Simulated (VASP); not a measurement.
# GeTe2Pb (alpha-NaFeO2 type (invented)) (R-3m) in VASP: further runs, part 2 of 2

VASP 6.6.1. The steps go on from the part before.

### Step 3. Relaxation of the atoms, PBE (strain hydro of +0.005)

Contents of INCAR:

```
PREC = Accurate
ENCUT = 520
EDIFF = 1E-6
ISMEAR = 0
SIGMA = 0.01
LREAL = False
LASPH = True
NELM = 60
ALGO = Normal
ISIF = 2
LWAVE = False
LCHARG = False
GGA = PE
IBRION = 2
NSW = 50
EDIFFG = -0.002
```

Contents of KPOINTS:

```
Automatic mesh
0
Gamma
  6 6 6
```

Contents of POSCAR:

```
GeTe2Pb
1.0
    2.2260288790      1.2851983725      7.3643699751
   -2.2260288790      1.2851983725      7.3643699751
    0.0000000000     -2.5703967450      7.3643699751
Ge Pb Te
1 1 2
Direct
    1.0000000000      0.0000000000      0.0000000000
    0.5000000000      0.5000000000      0.5000000000
    0.2588657672      0.2588657672      0.2588657672
    0.7411342328      0.7411342328      0.7411342328
```

Potentials or basis: VASP PAW PBE potentials, release 64 (Ge_d, Pb_d, Te).

Command:

```
$ cat potpaw_PBE.64/Ge_d/POTCAR potpaw_PBE.64/Pb_d/POTCAR potpaw_PBE.64/Te/POTCAR > POTCAR
$ mpirun -np 1 vasp_std > vasp.out
```

OUTCAR:

```text
PREC = Accurate
   ENCUT = 520
   EDIFF = 1E-6
   ISMEAR = 0
   LREAL = False
   LASPH = True
   NELM = 60
   ISIF = 2
   GGA = PE
   IBRION = 2
   NSW = 50
   EDIFFG = -0.002

 ion  position               nearest neighbor table
   1  0.000  0.000  0.000-   4 3.05   3 3.05   4 3.05   4 3.05   3 3.05   3 3.05
   2  0.500  0.500  0.500-   3 3.28   4 3.28   3 3.28   3 3.28   4 3.28   4 3.28
   3  0.259  0.259  0.259-   1 3.05   1 3.05   1 3.05   2 3.28   2 3.28   2 3.28
   4  0.741  0.741  0.741-   1 3.05   1 3.05   1 3.05   2 3.28   2 3.28   2 3.28

  LATTYP: Found a trigonal (rhomboedric) cell.
 ALAT       =     7.8000567022
 COS(alpha) =     0.8371093844

  Lattice vectors:

 A1 = (   2.2260288790,   1.2851983725,   7.3643699751)
 A2 = (  -2.2260288790,   1.2851983725,   7.3643699751)
 A3 = (   0.0000000000,  -2.5703967450,   7.3643699751)

Analysis of symmetry for initial positions (statically):
=====================================================================
 Subroutine PRICEL returns:
 Original cell was already a primitive cell.

 Routine SETGRP: Setting up the symmetry group for a
 trigonal (rhombohedral) supercell.

 Subroutine GETGRP returns: Found 12 space group operations
 (whereof 12 operations were pure point group operations)
 out of a pool of 12 trial point group operations.

The static configuration has the point symmetry D_3d.

Analysis of symmetry for dynamics (positions and initial velocities):
=====================================================================
 Subroutine PRICEL returns:
 Original cell was already a primitive cell.

 Routine SETGRP: Setting up the symmetry group for a
 trigonal (rhombohedral) supercell.

 Subroutine GETGRP returns: Found 12 space group operations
 (whereof 12 operations were pure point group operations)
 out of a pool of 12 trial point group operations.

The dynamic configuration has the point symmetry D_3d.

 Subroutine INISYM returns: Found 12 space group operations
 (whereof 12 operations are pure point group operations),
 and found     1 'primitive' translations

----------------------------------------------------------------------------------------

                                     Primitive cell

  volume of cell :     126.4119

  direct lattice vectors                    reciprocal lattice vectors
     2.226028879  1.285198373  7.364369975     0.224615235  0.129681666  0.045262980
    -2.226028879  1.285198373  7.364369975    -0.224615235  0.129681666  0.045262980
     0.000000000 -2.570396745  7.364369975     0.000000000 -0.259363333  0.045262980

  length of vectors
     7.800056702  7.800056702  7.800056702     0.263283262  0.263283262  0.263283262

  position of ions in fractional coordinates (direct lattice)
     0.000000000  0.000000000  0.000000000
     0.500000000  0.500000000  0.500000000
     0.258865767  0.258865767  0.258865767
     0.741134233  0.741134233  0.741134233

  ion indices of the primitive-cell ions
   primitive index   ion index
                 1           1
                 2           2
                 3           3
                 4           4

----------------------------------------------------------------------------------------

 KPOINTS: Automatic mesh

Automatic generation of k-mesh.
 Grid dimensions read from file:
[... 48 lines left out ...]
   number of dos      NEDOS =    301   number of ions     NIONS =      4
   total plane-waves  NPLWV = 216000
   dimension x,y,z NGX =    60 NGY =   60 NGZ =   60
   dimension x,y,z NGXF=   120 NGYF=  120 NGZF=  120
   ions per type =               1   1   2
   NGX,Y,Z   is equivalent  to a cutoff of  12.79, 12.79, 12.79 a.u.
   NGXF,Y,Z  is equivalent  to a cutoff of  25.58, 25.58, 25.58 a.u.
 SYSTEM =  unknown system
   PREC   = accura    normal or accurate (medium, high low for compatibility)
   ISTART =      0    job   : 0-new  1-cont  2-samecut
   ICHARG =      2    charge: 1-file 2-atom 10-const
   ISPIN  =      1    spin polarized calculation?
   LNONCOLLINEAR =      F non collinear calculations
   LSORBIT =      F    spin-orbit coupling
   LASPH  =      T    aspherical Exc in radial PAW
   ENCUT  =  520.0 eV  38.22 Ry    6.18 a.u.  14.50 14.50 14.50*2*pi/ulx,y,z
   NELM   =     60;   NELMIN=  2; NELMDL= -5     # of ELM steps
   EDIFF  = 0.1E-05   stopping-criterion for ELM
   LREAL  =      F    real-space projection
   EDIFFG = -.2E-02   stopping-criterion for IOM
   NSW    =     50    number of steps for IOM
   IBRION =      2    ionic relax: 0-MD 1-quasi-New 2-CG
   NFREE  =      1    steps in history (QN), initial steepest desc. (CG)
   ISIF   =      2    stress and relaxation
   ISYM   =      2    0-nonsym 1-usesym 2-fastsym
   POTIM  = 0.5000    time-step for ionic-motion
   TEBEG  =    0.0;   TEEND  =   0.0 temperature during run
   PSTRESS=    0.0 pullay stress
   NELECT =      40.0000    total number of electrons
   NUPDOWN=      -1.0000    fix difference up-down
   EMIN   =  10.00;   EMAX   =-10.00  energy-range for DOS
   EFERMI =   0.00;   METHOD = LEGACY
   ISMEAR =     0;   SIGMA  =   0.01  broadening in eV -4-tet -1-fermi 0-gaus
   EFERMI_NEDOS =   21; number of points for ismear=-14 and -15
   IALGO  =     38    algorithm
   IMIX   =      4    mixing-type and parameters
     AMIX     =   0.40;   BMIX     =  1.00
     AMIX_MAG =   1.60;   BMIX_MAG =  1.00
  volume/ion in A,a.u.               =      31.60       213.27
  Fermi-wavevector in a.u.,A,eV,Ry     =   1.115575  2.108132 16.932563  1.244508
  Thomas-Fermi vector in A             =   2.252181
   LORBIT       =      0    0 simple, 1 ext, 2 COOP (PROOUT), +10 PAW based schemes
   GGA     = PE    functional components
   LHFCALC =     F    Hartree Fock is set to
   AEXX    =    0.0000 exact exchange contribution
   IVDW    =     0    specifies the selected vdW correction
   LEPSILON=     F    determine dielectric tensor
   LRPA    =     F    only Hartree local field effects (RPA)
 conjugate gradient relaxation of ions
 non-spin polarized calculation
 Gauss-broadening in eV      SIGMA  =   0.01
  energy-cutoff  :      520.00
  volume of cell :      126.41
 maximum number of plane-waves:      3423
 NGX is ok and might be reduce to    60
   NGX = 29   NGY = 29   NGZ = 29

--------------------------------------- Ionic step        1  -------------------------------------------

 number of electron      40.0000003 magnetization

 Free energy of the ion-electron system (eV)
  ---------------------------------------------------
  ext. energy  EPLUGINS =         0.00000000
  ---------------------------------------------------
  free energy    TOTEN  =       -15.25670619 eV

  energy without entropy =      -15.25670619  energy(sigma->0) =      -15.25670619

------------------------ aborting loop because EDIFF is reached ----------------------------------------

  FORCE on cell =-STRESS in cart. coord.  units (eV):
  Direction    XX          YY          ZZ          XY          YZ          ZX
  --------------------------------------------------------------------------------------
  -------------------------------------------------------------------------------------
  Total       -0.4990423     -0.4990423     -0.5191833      0.0000000     -0.0000000      0.0000000
  in kB       -6.3249943     -6.3249943     -6.5802659      0.0000000     -0.0000000      0.0000000
  external PRESSURE =      -6.4100849 kB  Pullay stress =       0.0000000 kB
[... 63 lines left out ...]
--------------------------------------- Ionic step        3  -------------------------------------------

 number of electron      40.0000003 magnetization

 Free energy of the ion-electron system (eV)
  ---------------------------------------------------
  ext. energy  EPLUGINS =         0.00000000
  ---------------------------------------------------
  free energy    TOTEN  =       -15.25670958 eV

  energy without entropy =      -15.25670958  energy(sigma->0) =      -15.25670958

 E-fermi :   5.2508     XC(G=0):  -9.3544

 val. band max:        5.2104635224   @ k =   0.0000   0.0000   0.0000
 cond. band min:       5.9045895666   @ k =   0.5000   0.5000   0.0000
 fundamental gap:      0.6941260442
 Fermi energy:         5.2508431266

 k-point     1 :       0.0000    0.0000    0.0000
  band No.  band energies     occupation
      1     -19.3801      2.00000
      2     -19.3801      2.00000
      3     -19.3770      2.00000
      4     -19.3761      2.00000
      5     -19.3761      2.00000
      6     -11.5759      2.00000
[... 637 lines left out ...]
     23       8.1618      0.00000
     24       9.2385      0.00000

 [... further k-points ...]

------------------------ aborting loop because EDIFF is reached ----------------------------------------

  FORCE on cell =-STRESS in cart. coord.  units (eV):
  Direction    XX          YY          ZZ          XY          YZ          ZX
  --------------------------------------------------------------------------------------
  -------------------------------------------------------------------------------------
  Total       -0.4978695     -0.4978695     -0.5186273      0.0000000      0.0000000      0.0000000
  in kB       -6.3101301     -6.3101301     -6.5732194      0.0000000      0.0000000      0.0000000
  external PRESSURE =      -6.3978265 kB  Pullay stress =       0.0000000 kB
[... 19 lines left out ...]
  FREE ENERGIE OF THE ION-ELECTRON SYSTEM (eV)
  ---------------------------------------------------
  free  energy   TOTEN  =       -15.2567095791 eV

  energy  without entropy=      -15.2567095791  energy(sigma->0) =      -15.25670958

 reached required accuracy - stopping structural energy minimisation
```

CONTCAR:

```text
GeTe2Pb
   1.00000000000000
     2.2260288789999998    1.2851983725000000    7.3643699750999998
    -2.2260288789999998    1.2851983725000000    7.3643699750999998
     0.0000000000000000   -2.5703967450000000    7.3643699750999998
  Ge              Pb              Te
     1     1     2
Direct
     0.0000000000000000    0.0000000000000000    0.0000000000000000
     0.5000000000000000    0.5000000000000000    0.5000000000000000
     0.2588301568950414    0.2588301568950414    0.2588301568950414
     0.7411698431049586    0.7411698431049586    0.7411698431049586

  0.00000000E+00  0.00000000E+00  0.00000000E+00
  0.00000000E+00  0.00000000E+00  0.00000000E+00
  0.00000000E+00  0.00000000E+00  0.00000000E+00
  0.00000000E+00  0.00000000E+00  0.00000000E+00
```

Run time: 4.4 min. Hardware: 1 thread of Intel Xeon Platinum 8488C (Sapphire Rapids), shared host; peak memory 0.57 GiB.

What came out:

```
Free energy               : -15.2567 eV
Energy gained by relaxing : 0.0 meV/atom
Ionic steps               : 3
Pressure after relaxing   : -0.6 GPa
Band gap on the k mesh    : 0.69 eV (least direct gap 0.71 eV)
```

Final structure:
```
Ge Pb Te
1.0
     2.22603    1.28520    7.36437
    -2.22603    1.28520    7.36437
     0.00000   -2.57040    7.36437
Ge Pb Te
1 1 2
Direct
  0.00000 0.00000 0.00000
  0.50000 0.50000 0.50000
  0.25883 0.25883 0.25883
  0.74117 0.74117 0.74117
```

Caveat: the cell differs from its parent crystal (strain hydro of +0.005); spin-orbit coupling is left out, which moves the levels of the heavy elements.
